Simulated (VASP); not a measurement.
# GdRh in VASP: notebook

The runs below take GdRh through single point, with PBEsol.

Program: VASP 6.6.1. These are calculated values, not measurements. Logs are shortened: lines on timing, memory, paths and dates and some standing lists are left out, and cuts for length are marked.

### 1 The cell of the first run

Symmetry: Pm-3m, No. 221, cubic system. Conventional cell: a = 3.405 Å, b = 3.405 Å, c = 3.405 Å, α = 90.00°, β = 90.00°, γ = 90.00°. Within 3.9 Å of Gd (site symmetry m-3m) lie 8 Rh at 2.95 Å and 6 Gd at 3.40 Å. Rh (site symmetry m-3m) has 8 Gd at 2.95 Å and 6 Rh at 3.40 Å within 3.9 Å.

### 2 Single point, PBEsol, collinear spin, ferromagnetic start

INCAR

```
SYSTEM = GdRh
PREC = Accurate
ENCUT = 520
EDIFF = 1E-6
ISMEAR = 0
SIGMA = 0.05
LREAL = .FALSE.
LASPH = .TRUE.
NELM = 150
ALGO = Normal
ISIF = 2
LWAVE = .FALSE.
LCHARG = .FALSE.
ISPIN = 2
MAGMOM = 7.65 0
LORBIT = 11
LMAXMIX = 6
GGA = PS
NBANDS = 28
```

KPOINTS

```
Automatic mesh
0
G
  10 10 10
  0 0 0
```

POSCAR

```
GdRh
1.0
    3.4049778438      0.0000000000      0.0000000000
    0.0000000000      3.4049778438      0.0000000000
    0.0000000000      0.0000000000      3.4049778438
Gd Rh
1 1
Direct
    0.0000000000      0.0000000000      0.0000000000
    0.5000000000      0.5000000000      0.5000000000
```

Potentials or basis: VASP PAW PBE potentials, release 64 (Gd, Rh_pv).

Run with:

```
$ cat potpaw_PBE.64/Gd/POTCAR potpaw_PBE.64/Rh_pv/POTCAR > POTCAR
$ mpirun -np 1 vasp_std > vasp.out
```

OUTCAR:

```text
SYSTEM = GdRh
   PREC = Accurate
   ENCUT = 520
   EDIFF = 1E-6
   ISMEAR = 0
   LREAL = .FALSE.
   LASPH = .TRUE.
   NELM = 150
   ISIF = 2
   ISPIN = 2
   LORBIT = 11
   GGA = PS

 ion  position               nearest neighbor table
   1  0.000  0.000  0.000-   2 2.95   2 2.95   2 2.95   2 2.95   2 2.95   2 2.95   2 2.95   2 2.95

   2  0.500  0.500  0.500-   1 2.95   1 2.95   1 2.95   1 2.95   1 2.95   1 2.95   1 2.95   1 2.95

  LATTYP: Found a simple cubic cell.
 ALAT       =     3.4049778438

  Lattice vectors:

 A1 = (   3.4049778438,   0.0000000000,   0.0000000000)
 A2 = (   0.0000000000,   3.4049778438,   0.0000000000)
 A3 = (   0.0000000000,   0.0000000000,   3.4049778438)

Analysis of symmetry for initial positions (statically):
=====================================================================
 Subroutine PRICEL returns:
 Original cell was already a primitive cell.

 Routine SETGRP: Setting up the symmetry group for a
 simple cubic supercell.

 Subroutine GETGRP returns: Found 48 space group operations
 (whereof 48 operations were pure point group operations)
 out of a pool of 48 trial point group operations.

The static configuration has the point symmetry O_h .

Analysis of symmetry for dynamics (positions and initial velocities):
=====================================================================
 Subroutine PRICEL returns:
 Original cell was already a primitive cell.

 Routine SETGRP: Setting up the symmetry group for a
 simple cubic supercell.

 Subroutine GETGRP returns: Found 48 space group operations
 (whereof 48 operations were pure point group operations)
 out of a pool of 48 trial point group operations.

The dynamic configuration has the point symmetry O_h .

Analysis of structural, dynamic, and magnetic symmetry:
=====================================================================
 Subroutine PRICEL returns:
 Original cell was already a primitive cell.

 Routine SETGRP: Setting up the symmetry group for a
 simple cubic supercell.

 Subroutine GETGRP returns: Found 48 space group operations
 (whereof 48 operations were pure point group operations)
 out of a pool of 48 trial point group operations.

The overall configuration has the point symmetry O_h .

 Subroutine INISYM returns: Found 48 space group operations
 (whereof 48 operations are pure point group operations),
 and found     1 'primitive' translations

[... 111 lines left out ...]
   IALGO  =     38    algorithm
   IMIX   =      4    mixing-type and parameters
     AMIX     =   0.40;   BMIX     =  1.00
     AMIX_MAG =   1.60;   BMIX_MAG =  1.00
  volume/ion in A,a.u.               =      19.74       133.20
  Fermi-wavevector in a.u.,A,eV,Ry     =   1.542169  2.914276 32.358518  2.378284
  Thomas-Fermi vector in A             =   2.648011
   LORBIT       =     11    0 simple, 1 ext, 2 COOP (PROOUT), +10 PAW based schemes
   GGA     = PS    functional components
   LHFCALC =     F    Hartree Fock is set to
   AEXX    =    0.0000 exact exchange contribution
   IVDW    =     0    specifies the selected vdW correction
   LEPSILON=     F    determine dielectric tensor
   LRPA    =     F    only Hartree local field effects (RPA)
 spin polarized calculation
 Gauss-broadening in eV      SIGMA  =   0.05
  energy-cutoff  :      520.00
  volume of cell :       39.48
 maximum number of plane-waves:      1082
 NGX is ok and might be reduce to    28
   NGX = 13   NGY = 13   NGZ = 13

 number of electron      33.0000012 magnetization       6.9755194

 Free energy of the ion-electron system (eV)
  ---------------------------------------------------
  ext. energy  EPLUGINS =         0.00000000
  ---------------------------------------------------
  free energy    TOTEN  =       -21.65198066 eV

  energy without entropy =      -21.64908689  energy(sigma->0) =      -21.65053378

 E-fermi :   6.5421     XC(G=0): -12.3421

 val. band max:        6.5332268007   @ k =   0.5000   0.2000   0.1000
 cond. band min:       6.5437417949   @ k =   0.5000   0.4000   0.2000
 fundamental gap:      0.0105149942
 Fermi energy:         6.5421311190

 spin component 1

 k-point     1 :       0.0000    0.0000    0.0000
  band No.  band energies     occupation
      1     -39.3061      1.00000
      2     -39.3061      1.00000
      3     -39.3061      1.00000
      4     -38.0431      1.00000
      5     -15.1942      1.00000
      6     -15.1942      1.00000
[... 733 lines left out ...]
     27      18.2285      0.00000
     28      19.1007      0.00000

 [... further k-points ...]

 spin component 2

 k-point     1 :       0.0000    0.0000    0.0000
  band No.  band energies     occupation
      1     -39.4061      1.00000
      2     -39.4061      1.00000
      3     -39.4061      1.00000
      4     -34.9512      1.00000
      5     -12.9559      1.00000
      6     -12.9559      1.00000
[... 733 lines left out ...]
     27      18.9309      0.00000
     28      19.7331      0.00000

 [... further k-points ...]
[... 5 lines left out ...]
  --------------------------------------------------------------------------------------
  -------------------------------------------------------------------------------------
  Total        0.0181483      0.0181483      0.0181483     -0.0000000     -0.0000000      0.0000000
  in kB        0.7365510      0.7365510      0.7365510     -0.0000000     -0.0000000      0.0000000
  external PRESSURE =       0.7365510 kB  Pullay stress =       0.0000000 kB

 VOLUME and BASIS-vectors are now :
 -----------------------------------------------------------------------------
  energy-cutoff  :      520.00
  volume of cell :       39.48
      direct lattice vectors                 reciprocal lattice vectors
     3.404977844  0.000000000  0.000000000     0.293687667  0.000000000  0.000000000
     0.000000000  3.404977844  0.000000000     0.000000000  0.293687667  0.000000000
     0.000000000  0.000000000  3.404977844     0.000000000  0.000000000  0.293687667

 POSITION                                       TOTAL-FORCE (eV/Angst)
 -----------------------------------------------------------------------------------
      0.00000      0.00000      0.00000         0.000000      0.000000      0.000000
      1.70249      1.70249      1.70249         0.000000      0.000000      0.000000
 -----------------------------------------------------------------------------------
    total drift:                                0.000000      0.000000      0.000000

  FREE ENERGIE OF THE ION-ELECTRON SYSTEM (eV)
  ---------------------------------------------------
  free  energy   TOTEN  =       -21.6519806603 eV

  energy  without entropy=      -21.6490868926  energy(sigma->0) =      -21.65053378

 total charge

# of ion       s       p       d       f       tot
--------------------------------------------------
    1        2.070   5.592   0.592   7.014  15.268
    2        0.430   6.136   7.291   0.000  13.857
--------------------------------------------------
tot          2.500  11.728   7.883   7.014  29.125

 magnetization (x)

# of ion       s       p       d       f       tot
--------------------------------------------------
    1        0.006  -0.059   0.085   6.782   6.813
    2       -0.020   0.017  -0.132   0.000  -0.135
--------------------------------------------------
tot         -0.015  -0.042  -0.047   6.782   6.679
```

OSZICAR:

```text
N       E                     dE             d eps       ncg     rms          rms(c)
DAV:   1     0.229493461094E+03    0.22949E+03   -0.14758E+04  9388   0.607E+03
DAV:   2     0.697304167920E+01   -0.22252E+03   -0.19377E+03  8900   0.630E+02
DAV:   3    -0.175454503553E+02   -0.24518E+02   -0.23521E+02  9264   0.139E+02
[... 12 lines left out ...]
DAV:  16    -0.216518714601E+02   -0.95373E-04   -0.18350E-03 10800   0.124E+00    0.514E-01
DAV:  17    -0.216519607091E+02   -0.89249E-04   -0.28445E-04 10832   0.119E-01    0.199E-01
DAV:  18    -0.216520228607E+02   -0.62152E-04   -0.10613E-04 10392   0.130E-01    0.287E-01
DAV:  19    -0.216519817061E+02    0.41155E-04   -0.15161E-04  8124   0.531E-01    0.977E-02
DAV:  20    -0.216519798687E+02    0.18374E-05   -0.66460E-05 11092   0.315E-01    0.129E-01
DAV:  21    -0.216519806603E+02   -0.79166E-06   -0.86830E-06  9728   0.217E-02
   1 F= -.21651981E+02 E0= -.21650534E+02  d E =-.289377E-02  mag=     6.9760
```

Wall time 3 min (1 thread of Intel Xeon Platinum 8488C (Sapphire Rapids), shared host); peak memory 0.25 GiB.

Results:

| Property | Result |
| --- | --- |
| Free energy | -21.6520 eV |
| Pressure | 0.1 GPa |
| Band gap on the k mesh | zero (filled and empty bands overlap) |
| Net moment | 6.98 μB per cell |
| Site moments | Gd +6.81; Rh -0.14 μB |
| Valence electrons inside the program's atomic spheres | Gd 15.27; Rh 13.86 |

Caveat: the PAW data sets were made with another functional, which shifts forces and pressure a little; spin-orbit coupling is left out, which moves the levels of the heavy elements; semilocal functionals describe open f shells poorly, which spoils levels, moments and volumes. The state reached can hang on the start; a lower one may exist.

### 3 Single point, PBEsol, collinear spin, ferromagnetic start

This run uses another cell than the first one, of 20.47 Å³/atom.

INCAR

```
ALGO     = Normal         # electronic algorithm
EDIFF    = 1E-7           # SCF threshold, eV
ENCUT    = 520            # plane-wave cutoff, eV
GGA      = PS             # functional
ISIF     = 2              # what is computed and relaxed
ISMEAR   = 0              # smearing method
ISPIN    = 2              # spin polarisation
LASPH    = T              # aspherical terms in the spheres
LCHARG   = T              # write CHGCAR
LELF     = T              # ELF
LMAXMIX  = 6              # l up to which the mixer works
LORBIT   = 11             # projections on sites
LREAL    = F              # projectors in reciprocal space
LVHAR    = T            
LWAVE    = F              # write WAVECAR
MAGMOM   = 7 0            # initial moments
NBANDS   = 28             # bands
NELM     = 150            # most SCF steps
PREC     = Accurate       # precision mode
SIGMA    = 0.05           # smearing width, eV
```

KPOINTS

```
k-points
0
Gamma
  10 10 10
```

POSCAR

```
GdRh
1.0
    3.4464138049      0.0000000000      0.0000000000
    0.0000000000      3.4464138049      0.0000000000
    0.0000000000      0.0000000000      3.4464138049
Gd Rh
1 1
Direct
    0.0000000000      0.0000000000      0.0000000000
    0.5000000000      0.5000000000      0.5000000000
```

Potentials or basis: VASP PAW PBE potentials, release 64 (Gd, Rh_pv).

Run with:

```
$ cat potpaw_PBE.64/Gd/POTCAR potpaw_PBE.64/Rh_pv/POTCAR > POTCAR
$ mpirun -np 1 vasp_std > vasp.out
```

Run time: 3.9 min. Hardware: 1 thread of Intel Xeon Platinum 8488C (Sapphire Rapids), shared host; peak memory 0.26 GiB.

It converged, with:

| Item | Value |
| --- | --- |
| Free energy | -21.6354 eV |
| Pressure | -3.8 GPa |
| Band gap on the k mesh | zero (filled and empty bands overlap) |
| Net moment | 6.97 μB per cell |
| Site moments | Gd +6.82; Rh -0.14 μB |
| Valence electrons inside the program's atomic spheres | Gd 15.23; Rh 13.82 |

Levels at points of the mesh, in eV from the Fermi level:
Spin up:
```csv
k point,band 16,band 17,band 18,band 19,band 20,band 21,band 22,band 23,band 24,band 25
"(0.00, 0.00, 0.00)",-3.88,-3.88,-1.62,-1.62,-1.62,2.01,2.01,6.03,6.03,6.03
"(0.50, 0.00, 0.00)",-2.66,-2.43,-1.55,-1.55,-1.11,0.03,0.56,2.11,2.11,5.10
"(0.50, 0.50, 0.00)",-3.75,-2.61,-2.61,-0.60,0.15,2.15,2.15,2.69,5.37,5.37
"(0.50, 0.50, 0.50)",-2.19,-2.19,-1.28,-1.28,-1.28,-0.55,-0.55,5.01,7.13,7.13
```
Spin down:
| k point | band 10 | band 11 | band 12 | band 13 | band 14 | band 15 | band 16 | band 17 |
| --- | --- | --- | --- | --- | --- | --- | --- | --- |
| (0.00, 0.00, 0.00) | -3.78 | -1.63 | -1.63 | -1.63 | 1.04 | 1.04 | 1.04 | 1.07 |
| (0.50, 0.00, 0.00) | -2.16 | -1.80 | -1.80 | -1.50 | 0.20 | 0.80 | 1.20 | 1.20 |
| (0.50, 0.50, 0.00) | -2.54 | -2.54 | -0.74 | 0.22 | 0.82 | 0.82 | 1.05 | 1.05 |
| (0.50, 0.50, 0.50) | -2.08 | -0.83 | -0.83 | -0.83 | -0.70 | -0.70 | 0.69 | 1.05 |

Caveat: the cell stands under tension; the PAW data sets were made with another functional, which shifts forces and pressure a little; spin-orbit coupling is left out, which moves the levels of the heavy elements; semilocal functionals describe open f shells poorly, which spoils levels, moments and volumes. The state reached can hang on the start; a lower one may exist.

### 4 Single point, PBEsol, collinear spin, ferromagnetic start (atom 2 (Rh) moved 0.12 Å along z)

INCAR

```
SYSTEM = GdRh
  ALGO = Normal
  EDIFF = 1E-7
  ENCUT = 520
  GGA = PS
  ISIF = 2
  ISMEAR = 0
  ISPIN = 2
  LASPH = .TRUE.
  LCHARG = .FALSE.
  LMAXMIX = 6
  LORBIT = 11
  LREAL = .FALSE.
  LWAVE = .FALSE.
  MAGMOM = 7.65 0
  NBANDS = 28
  NELM = 150
  PREC = Accurate
  SIGMA = 0.05
```

KPOINTS

```
k-points
0
G
  10 10 10
  0 0 0
```

POSCAR

```
GdRh
1.0
    3.4049778438      0.0000000000      0.0000000000
    0.0000000000      3.4049778438      0.0000000000
    0.0000000000      0.0000000000      3.4049778438
Gd Rh
1 1
Direct
    0.0000000000      0.0000000000      0.0000000000
    0.5000000000      0.5000000000      0.5352425201
```

Run with:

```
$ cat potpaw_PBE.64/Gd/POTCAR potpaw_PBE.64/Rh_pv/POTCAR > POTCAR
$ mpirun -np 1 vasp_std > vasp.out
```

Wall time 6.8 min (1 thread of Intel Xeon Platinum 8488C (Sapphire Rapids), shared host); peak memory 0.36 GiB.

The run converged. Its results:

| Property | Result |
| --- | --- |
| Free energy | -21.6282 eV |
| Pressure | 0.5 GPa |
| Largest force | 0.394 eV/Å |
| Band gap on the k mesh | zero (filled and empty bands overlap) |
| Net moment | 6.98 μB per cell |
| Site moments | Gd +6.81; Rh -0.13 μB |
| Valence electrons inside the program's atomic spheres | Gd 15.27; Rh 13.86 |

Forces in eV/Å, atoms in the order of the input:
```
Gd   0.000  0.000  0.394
Rh   0.000  0.000 -0.394
```

Stress tensor (GPa, compression positive):
```
0.76 0.00 0.00
0.00 0.76 0.00
0.00 0.00 0.00
```

Levels at points of the mesh, in eV from the Fermi level:
Spin up:
```tsv
k point	band 17	band 18	band 19	band 20	band 21	band 22	band 23	band 24
(0.00, 0.00, 0.00)	-4.01	-1.75	-1.70	-1.70	1.95	2.08	6.18	6.18
(0.50, 0.00, 0.00)	-2.56	-1.73	-1.63	-1.20	0.09	0.63	2.18	2.21
(0.00, 0.00, 0.50)	-2.59	-1.61	-1.61	-1.19	0.03	0.61	2.13	2.13
(0.50, 0.50, 0.00)	-2.72	-2.72	-0.65	0.12	2.29	2.29	2.71	5.44
(0.00, 0.50, 0.50)	-2.77	-2.77	-0.65	0.15	2.14	2.32	2.95	5.56
(0.50, 0.50, 0.50)	-2.26	-1.38	-1.36	-1.36	-0.60	-0.60	5.20	7.38
```
Spin down:
```csv
k point,band 10,band 11,band 12,band 13,band 14,band 15,band 16,band 17
"(0.00, 0.00, 0.00)",-3.96,-1.75,-1.71,-1.71,1.10,1.10,1.10,1.13
"(0.50, 0.00, 0.00)",-2.21,-1.93,-1.89,-1.60,0.24,0.79,1.28,1.28
"(0.00, 0.00, 0.50)",-2.18,-1.88,-1.88,-1.62,0.25,0.75,1.28,1.28
"(0.50, 0.50, 0.00)",-2.65,-2.65,-0.78,0.19,0.87,0.87,1.12,1.12
"(0.00, 0.50, 0.50)",-2.69,-2.68,-0.78,0.23,0.86,0.87,1.12,1.12
"(0.50, 0.50, 0.50)",-2.14,-0.92,-0.90,-0.90,-0.73,-0.72,0.73,1.12
```

Caveat: the cell differs from its parent crystal (atom 2 (Rh) moved 0.12 Å along z); the PAW data sets were made with another functional, which shifts forces and pressure a little; spin-orbit coupling is left out, which moves the levels of the heavy elements; semilocal functionals describe open f shells poorly, which spoils levels, moments and volumes. The state reached can hang on the start; a lower one may exist.

### 5 Summary

| cell | gap on the mesh (eV) | pressure (GPa) | moment (μB) |
| --- | --- | --- | --- |
| a = 3.405 Å, 2 atoms, atomic positions A | none | 0.1 | 6.98 |
| a = 3.446 Å, 2 atoms, atomic positions A | none | -3.8 | 6.97 |
| a = 3.405 Å, 2 atoms, atomic positions B | none | 0.5 | 6.98 |

Alike in all rows: task single point; level PBEsol; potentials or basis VASP PAW PBE potentials, release 64 (Gd, Rh_pv); spin collinear, ferromagnetic start; k mesh 10 × 10 × 10; cutoff (eV) 520; smearing gaussian 0.05 eV.

Caveats: the PAW data sets were made with another functional, which shifts forces and pressure a little; spin-orbit coupling is left out, which moves the levels of the heavy elements; semilocal functionals describe open f shells poorly, which spoils levels, moments and volumes; the cell stands under tension (at least some runs).

Absolute energies hang on the potentials; compare differences alone.
